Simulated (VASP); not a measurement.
VASP runs on Co2YB2 (space group I4/mmm) share one base input (LDA (Ceperley-Alder, Perdew-Zunger), plane waves, VASP's LDA PAW potentials (set 64)) and change the settings named in each case.

POSCAR:
```
Y(CoB)2
1
   -1.7498620000     1.7498620000     4.6597130000
    1.7498620000    -1.7498620000     4.6597130000
    1.7498620000     1.7498620000    -4.6597130000
Y Co B
1 2 2
Direct
  0.0000000000   0.0000000000   0.0000000000
  0.7500000000   0.2500000000   0.5000000000
  0.2500000000   0.7500000000   0.5000000000
  0.6546600000   0.6546600000   0.0000000000
  0.3453400000   0.3453400000   0.0000000000
```

**KPOINTS**
```
Automatic mesh
0
Gamma
11 11 11
0 0 0
```

**INCAR**
```
ALGO=Normal
EDIFF=1E-6
ENCUT=400
ISIF=2
ISMEAR=-1
LASPH=.TRUE.
LCHARG=.FALSE.
LMAXMIX=4
LREAL=.FALSE.
LWAVE=.FALSE.
NELM=100
PREC=Accurate
SIGMA=0.1
SYSTEM=Y(CoB)2
```

POTCAR, in this order: Y_sv Co B (LDA.64 set). Program: vasp_std.

| change | E(σ→0) (eV/atom) | pressure (GPa) | largest force (eV/Å) | −TS (eV) |
|---|---|---|---|---|
| base run | -8.2910 | -2.69 | 0.184 | -0.0569 |
| GGA = PS, POTCAR Y_sv Co B (PBE.64 set) | -7.8962 | ___ | ___ | ___ |
| GGA_COMPAT = .FALSE., LNONCOLLINEAR = .TRUE., LSORBIT = .TRUE., MAGMOM = 0.0 0.0 0.0 0.0 0.0 0.0 0.0 0.0 0.0 0.0 0.0 0.0 0.0 0.0 0.0, program vasp_ncl | -8.3041 | ___ | ___ | ___ |
| KPOINTS 3×3×3 Γ-centred mesh | -8.2798 | -2.40 | 0.165 | -0.0788 |

Fill in the missing entries.

- GGA = PS, POTCAR Y_sv Co B (PBE.64 set), pressure (GPa): 2.51
- GGA = PS, POTCAR Y_sv Co B (PBE.64 set), largest force (eV/Å): 0.424
- GGA = PS, POTCAR Y_sv Co B (PBE.64 set), −TS (eV): -0.0568
- GGA_COMPAT = .FALSE., LNONCOLLINEAR = .TRUE., LSORBIT = .TRUE., MAGMOM = 0.0 0.0 0.0 0.0 0.0 0.0 0.0 0.0 0.0 0.0 0.0 0.0 0.0 0.0 0.0, program vasp_ncl, pressure (GPa): -2.71
- GGA_COMPAT = .FALSE., LNONCOLLINEAR = .TRUE., LSORBIT = .TRUE., MAGMOM = 0.0 0.0 0.0 0.0 0.0 0.0 0.0 0.0 0.0 0.0 0.0 0.0 0.0 0.0 0.0, program vasp_ncl, largest force (eV/Å): 0.187
- GGA_COMPAT = .FALSE., LNONCOLLINEAR = .TRUE., LSORBIT = .TRUE., MAGMOM = 0.0 0.0 0.0 0.0 0.0 0.0 0.0 0.0 0.0 0.0 0.0 0.0 0.0 0.0 0.0, program vasp_ncl, −TS (eV): -0.0571

Energies of different potentials or functionals have different zeros.  At 400 eV the pressure can carry a Pulay error.

Left out are runs that ran out of time, are held back, or changed the cell or the kind of run, fixed moments of cells without a moment, rows past the twelfth, gaps on odd meshes, pressures of charged cells and columns that move by less than the noise.

The structure comes from a computed database's Co2YB2 entry; how it stands against other phases isn't given here. The cell was not relaxed at this level, forces remain on its atoms, its lattice was scaled by up to 2.5 %.
